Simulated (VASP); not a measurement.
All values below come from PBEsol GGA, VASP's PBE PAW potentials (set 64) (plane waves; VASP).

Input for VASP

INCAR:
```
CSHIFT = 0.1
LOPTICS = .TRUE.
NEDOS = 1001   ! DOS grid
NBANDS = 42
PREC = Accurate
NELM = 100   ! most electronic steps
ENCUT = 400   ! plane-wave cut-off (eV)
GGA = PS
LCHARG = .FALSE.
ALGO = Normal   ! blocked Davidson
LREAL = .FALSE.   ! projection in real space or not
EDIFF = 1E-7   ! SCF stop (eV)
SYSTEM = PbTe
SIGMA = 0.01   ! width (eV)
LMAXMIX = 4
LWAVE = .FALSE.
ISMEAR = 0
LASPH = .TRUE.
```

KPOINTS:
```
Automatic mesh
0
Gamma
16 16 16
0 0 0
```

**POSCAR**
```
PbTe
1
    0.0000000000     3.2206376903     3.2206376903
    3.2206376903    -0.0000000000     3.2206376903
    3.2206376903     3.2206376903     0.0000000000
Te Pb
1 1
Direct
  0.5000000000   0.5000000000   0.5000000000
  0.0000000000   0.0000000000   0.0000000000
```

POTCAR, in this order: Te Pb_d (PBE.64 set). Program: vasp_std.

The resulting files:

**OUTCAR**
```
 ion  position               nearest neighbor table
   1  0.500  0.500  0.500-   2 3.22   2 3.22   2 3.22   2 3.22   2 3.22   2 3.22
   2  0.000  0.000  0.000-   1 3.22   1 3.22   1 3.22   1 3.22   1 3.22   1 3.22
  LATTYP: Found a face centered cubic cell.
 ALAT       =     6.4412753806
 Subroutine PRICEL returns:
 Original cell was already a primitive cell.
 Subroutine GETGRP returns: Found 48 space group operations
The static configuration has the point symmetry O_h .
The dynamic configuration has the point symmetry O_h .
 Subroutine INISYM returns: Found 48 space group operations
 Subroutine IBZKPT returns following result:
 Found    145 irreducible k-points:

 Following reciprocal coordinates:
            Coordinates               Weight
  0.000000  0.000000  0.000000      1.000000
  0.062500  0.000000  0.000000      8.000000
  0.125000  0.000000  0.000000      8.000000
  0.187500  0.000000  0.000000      8.000000
  0.250000  0.000000  0.000000      8.000000
  0.312500  0.000000  0.000000      8.000000
  0.375000  0.000000  0.000000      8.000000
  0.437500  0.000000  0.000000      8.000000
  0.500000  0.000000  0.000000      4.000000
...
```

### OSZICAR
```
       N       E                     dE             d eps       ncg     rms          rms(c)
DAV:   1     0.169426168175E+03    0.16943E+03   -0.60053E+03 12632   0.378E+02
DAV:   2     0.930735663935E+01   -0.16012E+03   -0.14470E+03 12932   0.150E+02
DAV:   3    -0.785882474867E+01   -0.17166E+02   -0.16880E+02 14700   0.476E+01
DAV:   4    -0.836245740942E+01   -0.50363E+00   -0.50300E+00 15232   0.811E+00
DAV:   5    -0.837584855392E+01   -0.13391E-01   -0.13389E-01 16072   0.139E+00    0.339E+00
DAV:   6    -0.826542540816E+01    0.11042E+00   -0.14040E-01 19394   0.149E+00    0.209E+00
DAV:   7    -0.825868879092E+01    0.67366E-02   -0.35413E-02 18216   0.515E-01    0.832E-01
DAV:   8    -0.825906746929E+01   -0.37868E-03   -0.37391E-03 16602   0.293E-01    0.903E-02
DAV:   9    -0.825909641880E+01   -0.28950E-04   -0.14520E-04 17824   0.407E-02    0.338E-02
DAV:  10    -0.825910884343E+01   -0.12425E-04   -0.20137E-05 17556   0.212E-02    0.198E-02
DAV:  11    -0.825910786947E+01    0.97396E-06   -0.40420E-06 18424   0.644E-03    0.398E-03
DAV:  12    -0.825910782904E+01    0.40435E-07   -0.42538E-07 14926   0.296E-03
   1 F= -.82591078E+01 E0= -.82591078E+01  d E =-.537939E-36
 imaginary and real dielectric function
```

### OUTCAR
```
------------------------ aborting loop because EDIFF is reached ----------------------------------------
  FORCE on cell =-STRESS in cart. coord.  units (eV):
  Direction    XX          YY          ZZ          XY          YZ          ZX
  --------------------------------------------------------------------------------------
  Total        0.0026416      0.0026416      0.0026416      0.0000000      0.0000000     -0.0000000
  in kB        0.0633459      0.0633459      0.0633459      0.0000000      0.0000000     -0.0000000
  external PRESSURE =       0.0633459 kB  Pullay stress =       0.0000000 kB
  volume of cell :       66.81
      direct lattice vectors                 reciprocal lattice vectors
     0.000000000  3.220637690  3.220637690    -0.155248758  0.155248758  0.155248758
     3.220637690  0.000000000  3.220637690     0.155248758 -0.155248758  0.155248758
     3.220637690  3.220637690  0.000000000     0.155248758  0.155248758 -0.155248758
  FREE ENERGIE OF THE ION-ELECTRON SYSTEM (eV)
  ---------------------------------------------------
  free  energy   TOTEN  =        -8.2591078290 eV

  energy  without entropy=       -8.2591078290  energy(sigma->0) =       -8.25910783

 plasma frequency squared (from intraband transitions) (eV^2)
  --------------------------------------------------------------------------------------
       0.000       0.000      -0.000
       0.000       0.000       0.000
      -0.000       0.000       0.000

 plasma frequency squared (from interband transitions, int dw w eps(2)(w)) (eV^2)
  --------------------------------------------------------------------------------------
     340.552       0.000       0.000      -0.000      -0.000       0.000
       0.000       0.000     340.552       0.000       0.000       0.000
      -0.000      -0.000       0.000      -0.000     340.552       0.000
```
(Selected blocks of OUTCAR.)

OUTCAR:
```
 val. band max:        5.5864611561   @ k =   0.5000   0.0000   0.0000

 cond. band min:       6.2343986650   @ k =   0.5000   0.0000   0.0000


 Fermi energy:         5.6709620826

 k-point     1 :       0.0000    0.0000    0.0000
  band No.  band energies     occupation
      1     -11.0589      2.00000
      2     -11.0589      2.00000
      3     -11.0472      2.00000
      4     -11.0472      2.00000
      5     -11.0472      2.00000
      6      -6.5292      2.00000
      7      -0.0047      2.00000
      8       4.2148      2.00000
      9       4.2148      2.00000
     10       4.2148      2.00000
     11       9.6534      0.00000
     12       9.6534      0.00000
     13       9.6534      0.00000
     14      11.3210      0.00000
     15      11.3210      0.00000
     16      11.3210      0.00000
     17      12.7855      0.00000
     18      13.0984      0.00000
     19      13.5698      0.00000
     20      13.5698      0.00000
     21      24.1158      0.00000
     22      24.1158      0.00000
     23      24.1158      0.00000
     24      25.1825      0.00000
     25      25.1825      0.00000
     26      25.1825      0.00000
     27      25.9983      0.00000
     28      25.9983      0.00000
     29      25.9983      0.00000
     30      27.0684      0.00000
     31      27.0684      0.00000
     32      30.0402      0.00000
     33      30.0402      0.00000
     34      30.0402      0.00000
     35      31.2166      0.00000
     36      32.3183      0.00000
     37      32.3183      0.00000
     38      32.3183      0.00000
     39      32.9968      0.00000
     40      33.6564      0.00000
     41      33.6564      0.00000
     42      34.9180      0.00000

 k-point     2 :       0.0625    0.0000    0.0000
  band No.  band energies     occupation
      1     -11.0593      2.00000
      2     -11.0593      2.00000
      3     -11.0471      2.00000
      4     -11.0467      2.00000
      5     -11.0467      2.00000
      6      -6.4950      2.00000
...
```

The dielectric response may not be converged in the k-mesh; for small gaps it tends to come out too large. Unless said otherwise, spin-orbit coupling is left out, though it shifts the bands of the heavy elements here.

The compound is PbTe in the rock salt structure. It was relaxed first.
